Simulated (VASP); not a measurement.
Level of theory: LDA (Ceperley-Alder, Perdew-Zunger), VASP's LDA PAW potentials (set 64) (plane waves; VASP 6.6.1).

A VASP calculation is set up with these files.

File POSCAR:
```
Na
2.0137250
 -1.0000002350   1.0000002350   1.0000002350
  1.0000002350  -1.0000002350   1.0000002350
  1.0000002350   1.0000002350  -1.0000002350
Na
1
Cart
 -1.0000002350   1.0000002350   1.0000002350
```

File KPOINTS:
```
k-points along high-symmetry lines
15
Line-mode
Reciprocal
  0.000000   0.000000   0.000000 ! GAMMA
  0.500000  -0.500000   0.500000 ! H

  0.500000  -0.500000   0.500000 ! H
  0.000000  -0.000000   0.500000 ! N

  0.000000  -0.000000   0.500000 ! N
  0.000000   0.000000   0.000000 ! GAMMA

  0.000000   0.000000   0.000000 ! GAMMA
  0.250000   0.250000   0.250000 ! P

  0.250000   0.250000   0.250000 ! P
  0.500000  -0.500000   0.500000 ! H

  0.250000   0.250000   0.250000 ! P
  0.000000  -0.000000   0.500000 ! N
```

INCAR:
```
ALGO  =  Normal
EDIFF  =  1E-7
ENCUT  =  400
ICHARG  =  11
ISMEAR  =  0
LASPH  =  .TRUE.
LCHARG  =  .FALSE.
LORBIT  =  11
LREAL  =  .FALSE.
LWAVE  =  .FALSE.
NELM  =  100
PREC  =  Accurate
SIGMA  =  0.05
SYSTEM  =  Na
```

POTCAR, in this order: Na_pv (LDA.64 set). Program: vasp_std. Read from the step before: CHGCAR.

The resulting files:

OSZICAR:
```
       N       E                     dE             d eps       ncg     rms          rms(c)
DAV:   1     0.169150021906E+02    0.16915E+02   -0.37216E+03  1295   0.713E+02
DAV:   2    -0.129148460413E+01   -0.18206E+02   -0.18186E+02  1337   0.128E+02
DAV:   3    -0.159036800074E+01   -0.29888E+00   -0.29888E+00  1687   0.234E+01
DAV:   4    -0.159249058582E+01   -0.21226E-02   -0.21226E-02  1561   0.165E+00
DAV:   5    -0.159252239383E+01   -0.31808E-04   -0.31808E-04  1575   0.173E-01
DAV:   6    -0.159252310557E+01   -0.71174E-06   -0.71165E-06  1526   0.226E-02
DAV:   7    -0.159252312441E+01   -0.18835E-07   -0.18824E-07  1491   0.344E-03
   1 F= -.15925231E+01 E0= -.15922013E+01  d E =-.643580E-03
```

**OUTCAR**
```
 val. band max:        1.5179308135   @ k =   0.0714   0.0714   0.4286

 cond. band min:       1.5394336589   @ k =   0.1071  -0.1071   0.5000



 k-point     1 :       0.0000    0.0000    0.0000
  band No.  band energies     occupation
      1     -24.3132      2.00000
      2     -24.3132      2.00000
      3     -24.3132      2.00000
      4      -3.0233      2.00000
      5      13.0041      0.00000
      6      13.0041      0.00000
      7      13.0041      0.00000

 k-point     2 :       0.0357   -0.0357    0.0357
  band No.  band energies     occupation
      1     -24.3142      2.00000
      2     -24.3137      2.00000
      3     -24.3137      2.00000
      4      -2.9741      2.00000
      5      12.4985      0.00000
      6      12.4985      0.00000
      7      13.0509      0.00000

 k-point     3 :       0.0714   -0.0714    0.0714
  band No.  band energies     occupation
      1     -24.3168      2.00000
      2     -24.3149      2.00000
      3     -24.3149      2.00000
      4      -2.8267      2.00000
      5      11.6059      0.00000
      6      11.6059      0.00000
      7      12.0838      0.00000

 k-point     4 :       0.1071   -0.1071    0.1071
  band No.  band energies     occupation
      1     -24.3211      2.00000
      2     -24.3172      2.00000
      3     -24.3172      2.00000
      4      -2.5822      2.00000
      5      10.7016      0.00000
      6      10.7016      0.00000
      7      11.0097      0.00000

 k-point     5 :       0.1429   -0.1429    0.1429
  band No.  band energies     occupation
      1     -24.3264      2.00000
      2     -24.3204      2.00000
      3     -24.3204      2.00000
      4      -2.2422      2.00000
      5       9.8554      0.00000
      6       9.8554      0.00000
      7      10.0252      0.00000

 k-point     6 :       0.1786   -0.1786    0.1786
  band No.  band energies     occupation
      1     -24.3321      2.00000
      2     -24.3241      2.00000
...
```

The density is held fixed in this step, so its total energy and stress have no physical meaning. The occupations and the printed band edges come from filling the k-points of the path alone, so they don't give the true Fermi level, and the small distance between the edges is no gap: Na is a metal.

The compound is Na in the bcc structure. It was relaxed first, which changed the volume by -15 %.
